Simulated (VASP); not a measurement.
# LaInCu (P-6m2) in VASP: single point with PBEsol

Aim: the single point of LaInCu with PBEsol.

Everything below comes from runs of VASP 6.6.1. Logs are shortened: lines on timing, memory, paths and dates and some standing lists are left out, and cuts for length are marked.

**1. The crystal as given**

It takes space group P-6m2 (No. 187, hexagonal). The conventional cell has a = 4.350 Å, b = 4.350 Å, c = 4.567 Å, α = 90.00°, β = 90.00°, γ = 120.00°. La (site symmetry -6m2) has 6 In at 3.39 Å and 6 Cu at 3.39 Å as nearest neighbours. In (site symmetry -6m2) is surrounded by 3 Cu at 2.51 Å. Around Cu (site symmetry -6m2) lie 3 In at 2.51 Å.

The cell was built by a generator and needn't be a form met in nature.

**2. Single point, PBEsol**

Input file INCAR:

```
PREC = Accurate
ENCUT = 520
EDIFF = 1E-6
ISMEAR = 0
SIGMA = 0.1
LREAL = F
LASPH = T
NELM = 80
ALGO = Normal
ISIF = 2
LWAVE = F
LCHARG = F
GGA = PS
NBANDS = 24
```

Input file KPOINTS:

```
regular mesh
0
Gamma
  6 6 4
```

Input file POSCAR:

```
LaInCu
1.0
    4.3496400000      0.0000000000      0.0000000000
   -2.1748200000      3.7669000000      0.0000000000
    0.0000000000      0.0000000000      4.5671200000
La In Cu
1 1 1
Direct
    0.0000000000      0.0000000000      0.0000000000
    0.3333333300      0.6666666700      0.5000000000
    0.6666666700      0.3333333300      0.5000000000
```

Potentials or basis: VASP PAW PBE potentials, release 64 (La, In_d, Cu).

Launch:

```bash
$ cat potpaw_PBE.64/La/POTCAR potpaw_PBE.64/In_d/POTCAR potpaw_PBE.64/Cu/POTCAR > POTCAR
$ mpirun -np 1 vasp_std > vasp.out
```

OUTCAR:

```text
PREC = Accurate
   ENCUT = 520
   EDIFF = 1E-6
   ISMEAR = 0
   LREAL = F
   LASPH = T
   NELM = 80
   ISIF = 2
   GGA = PS

 ion  position               nearest neighbor table
   1  0.000  0.000  0.000-   2 3.39   2 3.39   2 3.39   2 3.39   2 3.39   2 3.39
   2  0.333  0.667  0.500-   3 2.51   3 2.51   3 2.51   1 3.39   1 3.39   1 3.39   1 3.39   1 3.39
                             1 3.39
   3  0.667  0.333  0.500-   2 2.51   2 2.51   2 2.51

  LATTYP: Found a hexagonal cell.
 ALAT       =     4.3496400000
 C/A-ratio  =     1.0499995402

  Lattice vectors:

 A1 = (   4.3496400000,   0.0000000000,   0.0000000000)
 A2 = (  -2.1748200000,   3.7669000000,   0.0000000000)
 A3 = (   0.0000000000,   0.0000000000,   4.5671200000)

Analysis of symmetry for initial positions (statically):
=====================================================================
 Subroutine PRICEL returns:
 Original cell was already a primitive cell.

 Routine SETGRP: Setting up the symmetry group for a
 hexagonal supercell.

 Subroutine GETGRP returns: Found 12 space group operations
 (whereof 12 operations were pure point group operations)
 out of a pool of 24 trial point group operations.

The static configuration has the point symmetry D_3h.

Analysis of symmetry for dynamics (positions and initial velocities):
=====================================================================
 Subroutine PRICEL returns:
 Original cell was already a primitive cell.

 Routine SETGRP: Setting up the symmetry group for a
 hexagonal supercell.

 Subroutine GETGRP returns: Found 12 space group operations
 (whereof 12 operations were pure point group operations)
 out of a pool of 24 trial point group operations.

The dynamic configuration has the point symmetry D_3h.

 Subroutine INISYM returns: Found 12 space group operations
 (whereof 12 operations are pure point group operations),
 and found     1 'primitive' translations

----------------------------------------------------------------------------------------

                                     Primitive cell

  volume of cell :      74.8307

  direct lattice vectors                    reciprocal lattice vectors
     4.349640000  0.000000000  0.000000000     0.229904084  0.132735140  0.000000000
    -2.174820000  3.766900000  0.000000000     0.000000000  0.265470281  0.000000000
     0.000000000  0.000000000  4.567120000     0.000000000  0.000000000  0.218956366

  length of vectors
     4.349640000  4.349641094  4.567120000     0.265470347  0.265470281  0.218956366

  position of ions in fractional coordinates (direct lattice)
     0.000000000  0.000000000  0.000000000
     0.333333330  0.666666670  0.500000000
     0.666666670  0.333333330  0.500000000

  ion indices of the primitive-cell ions
   primitive index   ion index
                 1           1
                 2           2
                 3           3

----------------------------------------------------------------------------------------

 KPOINTS: regular mesh

Automatic generation of k-mesh.
 Grid dimensions read from file:
 generate k-points for:    6    6    4

 Generating k-lattice:

  Cartesian coordinates                     Fractional coordinates (reciprocal lattice)
     0.038317347  0.022122523  0.000000000     0.166666667  0.000000000  0.000000000
     0.000000000  0.044245047  0.000000000     0.000000000  0.166666667  0.000000000
     0.000000000  0.000000000  0.054739092     0.000000000  0.000000000  0.250000000

  Length of vectors
     0.044245058  0.044245047  0.054739092

  Shift w.r.t. Gamma in fractional coordinates (k-lattice)
     0.000000000  0.000000000  0.000000000

 Subroutine IBZKPT returns following result:
 ===========================================

 Found     21 irreducible k-points:

 Following reciprocal coordinates:
            Coordinates               Weight
  0.000000  0.000000  0.000000      1.000000
  0.166667 -0.000000  0.000000      6.000000
  0.333333  0.000000  0.000000      6.000000
  0.500000  0.000000  0.000000      3.000000
  0.166667  0.166667  0.000000      6.000000
  0.333333  0.166667  0.000000     12.000000
[... 13 lines left out ...]
  0.333333  0.166667  0.500000     12.000000
  0.333333  0.333333  0.500000      2.000000
   k-points           NKPTS =     21   k-points in BZ     NKDIM =     21   number of bands    NBANDS=     24
   number of dos      NEDOS =    301   number of ions     NIONS =      3
   total plane-waves  NPLWV =  36864
   dimension x,y,z NGX =    32 NGY =   32 NGZ =   36
   dimension x,y,z NGXF=    64 NGYF=   64 NGZF=   72
   ions per type =               1   1   1
   NGX,Y,Z   is equivalent  to a cutoff of  12.23, 12.23, 13.10 a.u.
   NGXF,Y,Z  is equivalent  to a cutoff of  24.46, 24.46, 26.21 a.u.
 SYSTEM =  unknown system
   PREC   = accura    normal or accurate (medium, high low for compatibility)
   ISTART =      0    job   : 0-new  1-cont  2-samecut
   ICHARG =      2    charge: 1-file 2-atom 10-const
   ISPIN  =      1    spin polarized calculation?
   LNONCOLLINEAR =      F non collinear calculations
   LSORBIT =      F    spin-orbit coupling
   LASPH  =      T    aspherical Exc in radial PAW
   ENCUT  =  520.0 eV  38.22 Ry    6.18 a.u.   8.09  8.09  8.49*2*pi/ulx,y,z
   NELM   =     80;   NELMIN=  2; NELMDL= -5     # of ELM steps
   EDIFF  = 0.1E-05   stopping-criterion for ELM
   LREAL  =      F    real-space projection
   EDIFFG = 0.1E-04   stopping-criterion for IOM
   NSW    =      0    number of steps for IOM
   IBRION =     -1    ionic relax: 0-MD 1-quasi-New 2-CG
   NFREE  =      0    steps in history (QN), initial steepest desc. (CG)
   ISIF   =      2    stress and relaxation
   ISYM   =      2    0-nonsym 1-usesym 2-fastsym
   POTIM  = 0.5000    time-step for ionic-motion
   TEBEG  =    0.0;   TEEND  =   0.0 temperature during run
   PSTRESS=    0.0 pullay stress
   NELECT =      35.0000    total number of electrons
   NUPDOWN=      -1.0000    fix difference up-down
   EMIN   =  10.00;   EMAX   =-10.00  energy-range for DOS
   EFERMI =   0.00;   METHOD = LEGACY
   ISMEAR =     0;   SIGMA  =   0.10  broadening in eV -4-tet -1-fermi 0-gaus
   EFERMI_NEDOS =   21; number of points for ismear=-14 and -15
   IALGO  =     38    algorithm
   IMIX   =      4    mixing-type and parameters
     AMIX     =   0.40;   BMIX     =  1.00
     AMIX_MAG =   1.60;   BMIX_MAG =  1.00
  volume/ion in A,a.u.               =      24.94       168.33
  Fermi-wavevector in a.u.,A,eV,Ry     =   1.270782  2.401429 21.971855  1.614886
  Thomas-Fermi vector in A             =   2.403750
   LORBIT       =      0    0 simple, 1 ext, 2 COOP (PROOUT), +10 PAW based schemes
   GGA     = PS    functional components
   LHFCALC =     F    Hartree Fock is set to
   AEXX    =    0.0000 exact exchange contribution
   IVDW    =     0    specifies the selected vdW correction
   LEPSILON=     F    determine dielectric tensor
   LRPA    =     F    only Hartree local field effects (RPA)
 non-spin polarized calculation
 Gauss-broadening in eV      SIGMA  =   0.10
  energy-cutoff  :      520.00
  volume of cell :       74.83
 maximum number of plane-waves:      2038
   NGX = 17   NGY = 17   NGZ = 17

 number of electron      34.9999991 magnetization

 Free energy of the ion-electron system (eV)
  ---------------------------------------------------
  ext. energy  EPLUGINS =         0.00000000
  ---------------------------------------------------
  free energy    TOTEN  =       -13.35430465 eV

  energy without entropy =      -13.33161453  energy(sigma->0) =      -13.34295959

 E-fermi :   7.3852     XC(G=0): -10.4220

 val. band max:        7.3416871156   @ k =   0.1667   0.1667   0.5000
 cond. band min:       7.3918984328   @ k =   0.3333   0.0000   0.2500
 fundamental gap:      0.0502113172
 Fermi energy:         7.3852422852

 k-point     1 :       0.0000    0.0000    0.0000
  band No.  band energies     occupation
      1     -25.4407      2.00000
      2      -9.0721      2.00000
      3      -9.0145      2.00000
      4      -9.0145      2.00000
      5      -6.5282      2.00000
      6      -6.5137      2.00000
[... 16 lines left out ...]
     23       9.3147      0.00000
     24       9.3147      0.00000

 k-point     2 :       0.1667   -0.0000    0.0000
  band No.  band energies     occupation
      1     -25.4352      2.00000
      2      -9.0992      2.00000
      3      -9.0696      2.00000
      4      -9.0302      2.00000
      5      -6.5356      2.00000
      6      -6.5108      2.00000
[... 16 lines left out ...]
     23       9.2621      0.00000
     24       9.3319      0.00000

 k-point     3 :       0.3333    0.0000    0.0000
  band No.  band energies     occupation
      1     -25.4241      2.00000
      2      -9.2609      2.00000
      3      -9.0647      2.00000
      4      -9.0613      2.00000
      5      -6.5587      2.00000
      6      -6.5046      2.00000
[... 16 lines left out ...]
     23       9.3499      0.00000
     24       9.3709      0.00000

 k-point     4 :       0.5000    0.0000    0.0000
  band No.  band energies     occupation
      1     -25.4186      2.00000
      2      -9.3383      2.00000
      3      -9.0768      2.00000
      4      -9.0624      2.00000
      5      -6.5709      2.00000
      6      -6.5014      2.00000
[... 16 lines left out ...]
     23       9.3833      0.00000
     24       9.3938      0.00000

 k-point     5 :       0.1667    0.1667    0.0000
  band No.  band energies     occupation
      1     -25.4269      2.00000
      2      -9.2053      2.00000
      3      -9.0704      2.00000
      4      -9.0659      2.00000
      5      -6.5453      2.00000
      6      -6.5170      2.00000
[... 370 lines left out ...]
 k-point    19 :       0.1667    0.1667    0.5000
  band No.  band energies     occupation
      1     -25.4207      2.00000
      2      -9.2230      2.00000
      3      -9.1774      2.00000
      4      -9.0726      2.00000
      5      -6.5417      2.00000
      6      -6.5192      2.00000
[... 16 lines left out ...]
     23       9.3483      0.00000
     24       9.3696      0.00000

 k-point    20 :       0.3333    0.1667    0.5000
  band No.  band energies     occupation
      1     -25.4129      2.00000
      2      -9.2644      2.00000
      3      -9.1924      2.00000
      4      -9.1270      2.00000
      5      -6.5366      2.00000
      6      -6.5062      2.00000
[... 16 lines left out ...]
     23       9.3405      0.00000
     24       9.3967      0.00000

 k-point    21 :       0.3333    0.3333    0.5000
  band No.  band energies     occupation
      1     -25.4103      2.00000
      2      -9.2346      2.00000
      3      -9.2047      2.00000
      4      -9.1831      2.00000
      5      -6.5323      2.00000
      6      -6.5015      2.00000
[... 16 lines left out ...]
     23       9.3543      0.00000
     24       9.3611      0.00000

------------------------ aborting loop because EDIFF is reached ----------------------------------------

  FORCE on cell =-STRESS in cart. coord.  units (eV):
  Direction    XX          YY          ZZ          XY          YZ          ZX
  --------------------------------------------------------------------------------------
  -------------------------------------------------------------------------------------
  Total        1.0250090      1.0250097     -1.4450516      0.0000000     -0.0000000     -0.0000000
  in kB       21.9461554     21.9461702    -30.9395587      0.0000000     -0.0000000     -0.0000000
  external PRESSURE =       4.3175890 kB  Pullay stress =       0.0000000 kB

 VOLUME and BASIS-vectors are now :
 -----------------------------------------------------------------------------
  energy-cutoff  :      520.00
  volume of cell :       74.83
      direct lattice vectors                 reciprocal lattice vectors
     4.349640000  0.000000000  0.000000000     0.229904084  0.132735140  0.000000000
    -2.174820000  3.766900000  0.000000000     0.000000000  0.265470281  0.000000000
     0.000000000  0.000000000  4.567120000     0.000000000  0.000000000  0.218956366

 POSITION                                       TOTAL-FORCE (eV/Angst)
 -----------------------------------------------------------------------------------
      0.00000      0.00000      0.00000        -0.000000     -0.000000      0.000000
     -0.00000      2.51127      2.28356        -0.000000      0.000000      0.000000
      2.17482      1.25563      2.28356         0.000000      0.000000      0.000000
 -----------------------------------------------------------------------------------
    total drift:                               -0.000002     -0.000015     -0.000000

  FREE ENERGIE OF THE ION-ELECTRON SYSTEM (eV)
  ---------------------------------------------------
  free  energy   TOTEN  =       -13.3543046489 eV

  energy  without entropy=      -13.3316145339  energy(sigma->0) =      -13.34295959
```

Wall time 32 s (1 thread of Intel Xeon 6975P-C (Granite Rapids), shared host); peak memory 0.21 GiB.

Results:

```yaml
Free_energy: -13.3543 eV
Pressure: 0.4 GPa
Band_gap_on_the_k_mesh: none (metal or under the smearing width)
```

Caveat: the PAW data sets were made with another functional, which shifts forces and pressure a little.
